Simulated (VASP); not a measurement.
Method: PBE GGA, VASP's PBE PAW potentials (set 64) (plane waves; VASP).

The input files of a VASP run:

### POSCAR
```
W36F less a layer
1
    9.5173488694    -0.0000000000    -0.0000000000
    4.7586744347     6.7297816377    -0.0000000000
    0.0000000000     0.0000000000    20.7849381959
W F
27 1
Direct
  0.0000000000   0.0000000000   0.4460360000
  0.3333330000   0.0000000000   0.4460360000
  0.6666670000   0.0000000000   0.4460360000
  0.0000000000   0.3333330000   0.4460360000
  0.3333330000   0.3333330000   0.4460360000
  0.6666670000   0.3333330000   0.4460360000
  0.0000000000   0.6666670000   0.4460360000
  0.3333330000   0.6666670000   0.4460360000
  0.6666670000   0.6666670000   0.4460360000
 -0.1666670000   0.3333330000   0.5539640000
  0.1666670000   0.3333330000   0.5539640000
  0.5000000000   0.3333330000   0.5539640000
 -0.1666670000   0.6666670000   0.5539640000
  0.1666670000   0.6666670000   0.5539640000
  0.5000000000   0.6666670000   0.5539640000
 -0.1666670000   1.0000000000   0.5539640000
  0.1666670000   1.0000000000   0.5539640000
  0.5000000000   1.0000000000   0.5539640000
  0.0000000000   0.0000000000   0.6618910000
  0.3333330000   0.0000000000   0.6618910000
  0.6666670000   0.0000000000   0.6618910000
  0.0000000000   0.3333330000   0.6618910000
  0.3333330000   0.3333330000   0.6618910000
  0.6666670000   0.3333330000   0.6618910000
  0.0000000000   0.6666670000   0.6618910000
  0.3333330000   0.6666670000   0.6618910000
  0.6666670000   0.6666670000   0.6618910000
  0.4583330000   0.7500000000   0.7274740000
```

KPOINTS:
```
Automatic
0
Monkhorst Pack
  2 2 1
```

### INCAR
```
# general
SYSTEM  = W36F less a layer
PREC    = Normal
ENCUT   = 400
LREAL   = Auto
LASPH   = .TRUE.
ISYM    = 0

# electronic loop
EDIFF   = 1E-5
NELM    = 100   # most electronic steps
NELMIN  = 4
ALGO    = Fast   # Davidson, then RMM-DIIS
LMAXMIX = 6   # l cut-off of mixed one-centre charges

# smearing
ISMEAR  = 1   # Methfessel-Paxton
SIGMA   = 0.1   # width (eV)

# functional
GGA     = PE

# ions
IBRION  = 2   # conjugate gradients
NSW     = 60   # most ionic steps
ISIF    = 2   # forces and stress, cell fixed
EDIFFG  = -0.03   # ionic stop

# output
LWAVE   = .FALSE.
LCHARG  = .FALSE.
```

POTCAR, in this order: W F (PBE.64 set). Program: vasp_std.

Output

### OUTCAR
```
 ion  position               nearest neighbor table
   1  0.000  0.000  0.446-   4 2.75   6 2.75   7 2.75   8 2.75  16 2.75  17 2.75   2 3.17   3 3.17
                            10 3.17  14 3.17
   2  0.333  0.000  0.446-   4 2.75   5 2.75   8 2.75   9 2.75  17 2.75  18 2.75   1 3.17   3 3.17
                            11 3.17  15 3.17
   3  0.667  0.000  0.446-   6 2.75   7 2.75   9 2.75   5 2.75  16 2.75  18 2.75   1 3.17   2 3.17
                            12 3.17  13 3.17
   4  0.000  0.333  0.446-   1 2.75   2 2.75   9 2.75   7 2.75  10 2.75  11 2.75   5 3.17   6 3.17
                            17 3.17  13 3.17
   5  0.333  0.333  0.446-   2 2.75   7 2.75   3 2.75   8 2.75  11 2.75  12 2.75   4 3.17   6 3.17
                            18 3.17  14 3.17
   6  0.667  0.333  0.446-   1 2.75   3 2.75   8 2.75   9 2.75  10 2.75  12 2.75   4 3.17   5 3.17
                            16 3.17  15 3.17
   7  0.000  0.667  0.446-   1 2.75   3 2.75   5 2.75   4 2.75  13 2.75  14 2.75   8 3.17   9 3.17
                            16 3.17  11 3.17
   8  0.333  0.667  0.446-   1 2.75   2 2.75   5 2.75   6 2.75  14 2.75  15 2.75   7 3.17   9 3.17
                            17 3.17  12 3.17
   9  0.667  0.667  0.446-   3 2.75   4 2.75   2 2.75   6 2.75  13 2.75  15 2.75   7 3.17   8 3.17
                            18 3.17  10 3.17
  10  0.833  0.333  0.554-  24 2.75  16 2.75  22 2.75  15 2.75  17 2.75  13 2.75   6 2.75   4 2.75
                            19 3.17  12 3.17  27 3.17  11 3.17   1 3.17   9 3.17
  11  0.167  0.333  0.554-  23 2.75  18 2.75  17 2.75  22 2.75  13 2.75  14 2.75   5 2.75   4 2.75
                            20 3.17  12 3.17  25 3.17  10 3.17   2 3.17   7 3.17
  12  0.500  0.333  0.554-  16 2.75  18 2.75  23 2.75  24 2.75  14 2.75  15 2.75   5 2.75   6 2.75
                            21 3.17  11 3.17  10 3.17  26 3.17   3 3.17   8 3.17
  13  0.833  0.667  0.554-  27 2.75  18 2.75  16 2.75  25 2.75  10 2.75  11 2.75   9 2.75   7 2.75
                            21 3.17  15 3.17  22 3.17  14 3.17   3 3.17   4 3.17
  14  0.167  0.667  0.554-  26 2.75  17 2.75  25 2.75  12 2.75  16 2.75  11 2.75   8 2.75   7 2.75
                            19 3.17  15 3.17  23 3.17  13 3.17   1 3.17   5 3.17
  15  0.500  0.667  0.554-  17 2.75  18 2.75  26 2.75  27 2.75  10 2.75  12 2.75   8 2.75   9 2.75
                            20 3.17  14 3.17  13 3.17  24 3.17   2 3.17   6 3.17
  16  0.833  0.000  0.554-  21 2.75  12 2.75  13 2.75  10 2.75  19 2.75  14 2.75   3 2.75   1 2.75
                            24 3.17  25 3.17  18 3.17  17 3.17   6 3.17   7 3.17
  17  0.167  0.000  0.554-  20 2.75  14 2.75  15 2.75  11 2.75  19 2.75  10 2.75   2 2.75   1 2.75
                            22 3.17  26 3.17  18 3.17  16 3.17   4 3.17   8 3.17
  18  0.500  0.000  0.554-  11 2.75  12 2.75  13 2.75  15 2.75  20 2.75  21 2.75   2 2.75   3 2.75
                            23 3.17  27 3.17  16 3.17  17 3.17   5 3.17   9 3.17
  19  0.000  0.000  0.662-  22 2.75  24 2.75  25 2.75  26 2.75  16 2.75  17 2.75  10 3.17  14 3.17
                            20 3.17  21 3.17
  20  0.333  0.000  0.662-  28 2.17  17 2.75  23 2.75  26 2.75  22 2.75  18 2.75  27 2.75  15 3.17
                            11 3.17  19 3.17  21 3.17
  21  0.667  0.000  0.662-  16 2.75  24 2.75  25 2.75  27 2.75  18 2.75  23 2.75  12 3.17  13 3.17
                            19 3.17  20 3.17
  22  0.000  0.333  0.662-  19 2.75  20 2.75  10 2.75  11 2.75  27 2.75  25 2.75  17 3.17  23 3.17
                            24 3.17  13 3.17
  23  0.333  0.333  0.662-  11 2.75  20 2.75  12 2.75  25 2.75  21 2.75  26 2.75  18 3.17  22 3.17
                            14 3.17  24 3.17
  24  0.667  0.333  0.662-  10 2.75  19 2.75  21 2.75  12 2.75  26 2.75  27 2.75  16 3.17  22 3.17
                            15 3.17  23 3.17
  25  0.000  0.667  0.662-  19 2.75  21 2.75  13 2.75  14 2.75  23 2.75  22 2.75  16 3.17  26 3.17
                            27 3.17  11 3.17
  26  0.333  0.667  0.662-  28 2.17  14 2.75  20 2.75  19 2.75  15 2.75  24 2.75  23 2.75  17 3.17
                            25 3.17  12 3.17  27 3.17
  27  0.667  0.667  0.662-  28 2.17  13 2.75  21 2.75  15 2.75  22 2.75  20 2.75  24 2.75  18 3.17
                            25 3.17  10 3.17  26 3.17
  28  0.458  0.750  0.727-  26 2.17  20 2.17  27 2.17
 Subroutine IBZKPT returns following result:
 Found      4 irreducible k-points:

 Following reciprocal coordinates:
            Coordinates               Weight
  0.250000  0.250000  0.000000      2.000000
  0.250000  0.000000  0.000000      2.000000
 -0.250000  0.250000  0.000000      2.000000
 -0.250000  0.500000  0.000000      2.000000
   k-points           NKPTS =      4   k-points in BZ     NKDIM =      4   number of bands    NBANDS=    101
   number of dos      NEDOS =    301   number of ions     NIONS =     28
   total plane-waves  NPLWV = 207360
   dimension x,y,z NGX =    48 NGY =   40 NGZ =  108
   dimension x,y,z NGXF=    96 NGYF=   80 NGZF=  216
   ions per type =              27   1
   PREC   = normal    normal or accurate (medium, high low for compatibility)
   ISTART =      0    job   : 0-new  1-cont  2-samecut
   ICHARG =      2    charge: 1-file 2-atom 10-const
   ISPIN  =      1    spin polarized calculation?
...
```

### OSZICAR
```
...
RMM:   5    -0.330069197530E+03    0.23646E-02   -0.54208E-03   922   0.162E-01    0.137E-01
RMM:   6    -0.330069080948E+03    0.11658E-03   -0.18898E-03   995   0.104E-01    0.578E-02
RMM:   7    -0.330069106877E+03   -0.25929E-04   -0.65918E-04  1185   0.446E-02    0.294E-02
RMM:   8    -0.330069107039E+03   -0.16159E-06   -0.16972E-04   882   0.209E-02    0.164E-02
RMM:   9    -0.330069112649E+03   -0.56097E-05   -0.76532E-05   660   0.146E-02
   5 F= -.33006911E+03 E0= -.33006547E+03  d E =-.126835E+00
       N       E                     dE             d eps       ncg     rms          rms(c)
DAV:   1    -0.330072320200E+03   -0.32132E-02   -0.89604E+00   818   0.838E+00    0.512E-01
RMM:   2    -0.330087978497E+03   -0.15658E-01   -0.18271E-01   954   0.119E+00    0.661E-01
RMM:   3    -0.330089414325E+03   -0.14358E-02   -0.33812E-02  1163   0.425E-01    0.491E-01
RMM:   4    -0.330092702969E+03   -0.32886E-02   -0.14641E-02  1127   0.218E-01    0.462E-01
RMM:   5    -0.330089116125E+03    0.35868E-02   -0.65557E-03   920   0.172E-01    0.241E-01
RMM:   6    -0.330089096025E+03    0.20100E-04   -0.23979E-03  1072   0.113E-01    0.147E-01
RMM:   7    -0.330089158448E+03   -0.62422E-04   -0.84918E-04  1133   0.537E-02    0.885E-02
RMM:   8    -0.330089119582E+03    0.38865E-04   -0.19976E-04   989   0.275E-02    0.655E-02
RMM:   9    -0.330089115022E+03    0.45599E-05   -0.17364E-04  1008   0.214E-02    0.306E-02
RMM:  10    -0.330089118549E+03   -0.35261E-05   -0.34454E-05   551   0.123E-02
   6 F= -.33008912E+03 E0= -.33008625E+03  d E =-.200059E-01
       N       E                     dE             d eps       ncg     rms          rms(c)
DAV:   1    -0.330089073437E+03    0.41586E-04   -0.56566E-01   912   0.209E+00    0.133E-01
RMM:   2    -0.330090027915E+03   -0.95448E-03   -0.11228E-02   965   0.299E-01    0.176E-01
RMM:   3    -0.330090128409E+03   -0.10049E-03   -0.22621E-03  1177   0.107E-01    0.132E-01
RMM:   4    -0.330090375570E+03   -0.24716E-03   -0.10609E-03  1111   0.577E-02    0.124E-01
RMM:   5    -0.330090117885E+03    0.25768E-03   -0.50378E-04   955   0.449E-02    0.670E-02
RMM:   6    -0.330090106550E+03    0.11335E-04   -0.15995E-04   941   0.298E-02    0.427E-02
RMM:   7    -0.330090113685E+03   -0.71351E-05   -0.42332E-05   594   0.136E-02
   7 F= -.33009011E+03 E0= -.33008746E+03  d E =-.210010E-01
       N       E                     dE             d eps       ncg     rms          rms(c)
DAV:   1    -0.330090437102E+03   -0.33055E-03   -0.43691E+00   838   0.557E+00    0.284E-01
RMM:   2    -0.330097564021E+03   -0.71269E-02   -0.76455E-02   952   0.730E-01    0.246E-01
RMM:   3    -0.330098586062E+03   -0.10220E-02   -0.12791E-02  1218   0.262E-01    0.181E-01
RMM:   4    -0.330098626588E+03   -0.40526E-04   -0.43012E-03  1155   0.121E-01    0.152E-01
RMM:   5    -0.330098305864E+03    0.32072E-03   -0.11736E-03  1001   0.711E-02    0.656E-02
RMM:   6    -0.330098323117E+03   -0.17252E-04   -0.50803E-04  1123   0.439E-02    0.269E-02
RMM:   7    -0.330098331901E+03   -0.87846E-05   -0.14308E-04   882   0.197E-02    0.154E-02
RMM:   8    -0.330098334529E+03   -0.26276E-05   -0.41492E-05   582   0.111E-02
   8 F= -.33009833E+03 E0= -.33009596E+03  d E =-.822084E-02
       N       E                     dE             d eps       ncg     rms          rms(c)
DAV:   1    -0.330093159435E+03    0.51725E-02   -0.50790E+00   818   0.600E+00    0.305E-01
RMM:   2    -0.330101437161E+03   -0.82777E-02   -0.89139E-02   971   0.787E-01    0.267E-01
RMM:   3    -0.330102655177E+03   -0.12180E-02   -0.15309E-02  1228   0.280E-01    0.195E-01
RMM:   4    -0.330102857297E+03   -0.20212E-03   -0.52356E-03  1163   0.131E-01    0.170E-01
RMM:   5    -0.330102385158E+03    0.47214E-03   -0.12799E-03   972   0.772E-02    0.726E-02
RMM:   6    -0.330102411341E+03   -0.26183E-04   -0.62714E-04  1153   0.483E-02    0.308E-02
RMM:   7    -0.330102421380E+03   -0.10039E-04   -0.16819E-04   934   0.212E-02    0.179E-02
RMM:   8    -0.330102423886E+03   -0.25060E-05   -0.49573E-05   614   0.117E-02
   9 F= -.33010242E+03 E0= -.33010042E+03  d E =-.123102E-01
       N       E                     dE             d eps       ncg     rms          rms(c)
DAV:   1    -0.330098119146E+03    0.43022E-02   -0.52983E+00   808   0.612E+00    0.308E-01
RMM:   2    -0.330106712622E+03   -0.85935E-02   -0.94960E-02   912   0.814E-01    0.282E-01
RMM:   3    -0.330107836852E+03   -0.11242E-02   -0.15207E-02  1229   0.292E-01    0.191E-01
RMM:   4    -0.330108884468E+03   -0.10476E-02   -0.61136E-03  1183   0.136E-01    0.199E-01
RMM:   5    -0.330107826432E+03    0.10580E-02   -0.19336E-03   946   0.882E-02    0.832E-02
RMM:   6    -0.330107888383E+03   -0.61951E-04   -0.89698E-04  1176   0.557E-02    0.361E-02
RMM:   7    -0.330107902007E+03   -0.13624E-04   -0.26279E-04  1004   0.250E-02    0.223E-02
RMM:   8    -0.330107902406E+03   -0.39925E-06   -0.62704E-05   655   0.134E-02
  10 F= -.33010790E+03 E0= -.33010635E+03  d E =-.547852E-02
       N       E                     dE             d eps       ncg     rms          rms(c)
DAV:   1    -0.330107521518E+03    0.38049E-03   -0.43628E-01   848   0.176E+00    0.880E-02
RMM:   2    -0.330108244569E+03   -0.72305E-03   -0.79968E-03   942   0.236E-01    0.780E-02
RMM:   3    -0.330108340310E+03   -0.95741E-04   -0.13245E-03  1231   0.832E-02    0.509E-02
RMM:   4    -0.330108356658E+03   -0.16348E-04   -0.32091E-04  1150   0.332E-02    0.279E-02
RMM:   5    -0.330108369980E+03   -0.13321E-04   -0.14819E-04   858   0.192E-02    0.158E-02
RMM:   6    -0.330108368004E+03    0.19759E-05   -0.41608E-05   587   0.124E-02
  11 F= -.33010837E+03 E0= -.33010697E+03  d E =-.594412E-02
       N       E                     dE             d eps       ncg     rms          rms(c)
DAV:   1    -0.330103827808E+03    0.45422E-02   -0.36668E+00   828   0.503E+00    0.254E-01
RMM:   2    -0.330110266401E+03   -0.64386E-02   -0.66925E-02   928   0.665E-01    0.234E-01
RMM:   3    -0.330110902595E+03   -0.63619E-03   -0.97950E-03  1195   0.238E-01    0.175E-01
RMM:   4    -0.330110924667E+03   -0.22072E-04   -0.30635E-03  1202   0.103E-01    0.148E-01
RMM:   5    -0.330110730821E+03    0.19385E-03   -0.95234E-04   981   0.614E-02    0.642E-02
RMM:   6    -0.330110751710E+03   -0.20889E-04   -0.44870E-04  1109   0.405E-02    0.265E-02
RMM:   7    -0.330110758212E+03   -0.65022E-05   -0.13509E-04   828   0.193E-02    0.162E-02
RMM:   8    -0.330110760413E+03   -0.22005E-05   -0.40186E-05   549   0.111E-02
  12 F= -.33011076E+03 E0= -.33010964E+03  d E =-.239241E-02
       N       E                     dE             d eps       ncg     rms          rms(c)
DAV:   1    -0.330110672820E+03    0.85393E-04   -0.86765E-02   912   0.775E-01    0.409E-02
RMM:   2    -0.330110834075E+03   -0.16126E-03   -0.16727E-03   968   0.105E-01    0.372E-02
RMM:   3    -0.330110852904E+03   -0.18830E-04   -0.28437E-04  1058   0.376E-02    0.272E-02
RMM:   4    -0.330110856957E+03   -0.40528E-05   -0.94145E-05   754   0.176E-02
  13 F= -.33011086E+03 E0= -.33010976E+03  d E =-.248895E-02
       N       E                     dE             d eps       ncg     rms          rms(c)
DAV:   1    -0.330110079334E+03    0.77357E-03   -0.80173E-01   838   0.239E+00    0.124E-01
RMM:   2    -0.330111386969E+03   -0.13076E-02   -0.14807E-02   913   0.324E-01    0.114E-01
RMM:   3    -0.330111522826E+03   -0.13586E-03   -0.22035E-03  1203   0.116E-01    0.717E-02
RMM:   4    -0.330111692172E+03   -0.16935E-03   -0.90385E-04  1213   0.523E-02    0.697E-02
RMM:   5    -0.330111542222E+03    0.14995E-03   -0.34182E-04   952   0.343E-02    0.348E-02
RMM:   6    -0.330111547935E+03   -0.57129E-05   -0.11373E-04   879   0.220E-02    0.113E-02
RMM:   7    -0.330111548817E+03   -0.88259E-06   -0.28746E-05   544   0.102E-02
  14 F= -.33011155E+03 E0= -.33011067E+03  d E =-.691860E-03
```

OUTCAR:
```
------------------------ aborting loop because EDIFF is reached ----------------------------------------
  FORCE on cell =-STRESS in cart. coord.  units (eV):
  Direction    XX          YY          ZZ          XY          YZ          ZX
  --------------------------------------------------------------------------------------
  Total      -35.6284178    -27.9104374     -1.3432522      0.0003984      0.2517910     -0.0179806
  in kB      -42.8786812    -33.5901177     -1.6165995      0.0004794      0.3030296     -0.0216396
  external PRESSURE =     -26.0284661 kB  Pullay stress =       0.0000000 kB
  volume of cell :     1331.27
      direct lattice vectors                 reciprocal lattice vectors
     9.517348869  0.000000000  0.000000000     0.105071277 -0.074296616  0.000000000
     4.758674435  6.729781638  0.000000000     0.000000000  0.148593231  0.000000000
     0.000000000  0.000000000 20.784938196     0.000000000  0.000000000  0.048111762
 POSITION                                       TOTAL-FORCE (eV/Angst)
 -----------------------------------------------------------------------------------
      9.51341      0.01077      9.34860         0.001890     -0.009031      0.003301
      3.17211      0.01102      9.36524         0.001522      0.000793     -0.006820
      6.34853      0.01079      9.34889        -0.001012     -0.007293      0.004124
      1.59272      2.25245      9.33561         0.001374     -0.004067      0.000904
      4.75241      2.25231      9.33537        -0.000569     -0.004143      0.000670
      7.93142      2.25017      9.34688        -0.001062      0.000148     -0.000608
     12.69001      4.49662      9.35177         0.000044     -0.010249     -0.000736
      6.34301      4.49008      9.35454         0.002474     -0.003967     -0.001497
      9.51914      4.48991      9.35481        -0.002532      0.001218     -0.000282
      9.51967      2.24068     11.50409         0.003944     -0.009279     -0.003150
      3.17227      2.24617     11.49868         0.000881     -0.019171      0.003581
      6.34266      2.24058     11.50404        -0.003274     -0.006838     -0.003833
     11.09605      4.48013     11.50525         0.000080     -0.003744     -0.000948
      4.76565      4.47996     11.50436         0.000851      0.003566      0.002816
      7.93082      4.48574     11.52893         0.000325     -0.008364     -0.001893
     12.68957      6.72901     11.51295         0.003522      0.003604      0.004004
      6.34823      6.72717     11.52398        -0.009441     -0.002614     -0.008361
      9.51385      6.72696     11.52401         0.006489      0.004896     -0.007774
      4.74742      6.70505     13.66470        -0.000897      0.002265     -0.005544
      3.17261      0.05519     13.69308        -0.001341      0.014399      0.007508
     11.11493      6.70487     13.66450        -0.003677      0.000740     -0.001618
      1.58481      2.22244     13.67521         0.002397      0.001488     -0.006869
      4.76076      2.22236     13.67492        -0.001783      0.002344     -0.006272
      7.93133      2.17117     13.65354         0.001408      0.021576     -0.006086
      3.17292      4.44970     13.66636        -0.000538      0.013566     -0.001852
      6.31902      4.43228     13.68982         0.006332      0.000540      0.006352
      9.54300      4.43165     13.69000        -0.006132      0.000531      0.006603
      7.93110      5.24907     15.18109        -0.001276      0.017086      0.024280
 -----------------------------------------------------------------------------------
    total drift:                                0.020072     -0.000484      0.012567
  FREE ENERGIE OF THE ION-ELECTRON SYSTEM (eV)
  ---------------------------------------------------
  free  energy   TOTEN  =      -330.1115488174 eV

  energy  without entropy=     -330.1089166965  energy(sigma->0) =     -330.11067144

 reached required accuracy - stopping structural energy minimisation
```
(Selected blocks of OUTCAR.)

**CONTCAR**
```
W36F less a layer
   1.00000000000000
     9.5173488693999992    0.0000000000000000    0.0000000000000000
     4.7586744346999996    6.7297816377000004    0.0000000000000000
     0.0000000000000000    0.0000000000000000   20.7849381959000006
  W               F
    27     1
Direct
     0.9987859674466106    0.0015997643876128    0.4497778352481047
     0.3324789811505257    0.0016376917511404    0.4505781718964401
     0.6662466748536883    0.0016032093688815    0.4497916826971201
     0.0000002049494910    0.3346983084956514    0.4491528588306256
     0.3320033497709785    0.3346776581683472    0.4491412507984375
     0.6661842701342222    0.3343593757236571    0.4496948948441061
     0.9992723023508001    0.6681675426135194    0.4499299773225748
     0.3328711004799861    0.6671949754845554    0.4500633875795802
     0.6666025435758514    0.6671705394632198    0.4500765200628213
     0.8337686342196955    0.3329506023333763    0.5534818273241533
     0.1664317787081666    0.3337652677409164    0.5532215775731034
     0.4999645923022628    0.3329344504556180    0.5534795120378523
     0.8330177707951830    0.6657166972405919    0.5535378732984805
     0.1678872124443342    0.6656917731080731    0.5534949238057079
     0.5000261093113127    0.6665507654125017    0.5546773140171617
     0.8333669252939843    0.9998857781227534    0.5539080988516114
     0.1672105750316423    0.9996115239095157    0.5544388377071663
     0.4998420971815581    0.9995802878037282    0.5544405657629738
     0.0006544362216679    0.9963253181239312    0.6574329010817206
     0.3292496053705987    0.0082002864091600    0.6587983985336698
     0.6697111791009168    0.9962983635587430    0.6574229643172703
     0.0013976677906361    0.3302401881046065    0.6579382913223858
     0.3351049792928955    0.3302274487334109    0.6579245471251240
     0.6720443545257576    0.3226205463305836    0.6568960425256277
     0.0027850263178340    0.6611954490519720    0.6575125420438376
     0.3346443672585488    0.6586062474293778    0.6586415790917904
     0.6734378927872567    0.6585138320883487    0.6586498674914260
     0.4433424013335971    0.7799761085862070    0.7303887568091026
```

At this cut-off the stress carries a Pulay error, which pulls relaxed volumes low. The cell holds a wide vacuum, so values per volume refer to the whole cell.

The cell is a thin slab with vacuum, built from W (bcc): F adatom in a three-fold hollow site of the close-packed face, an end point of a hop between such sites.
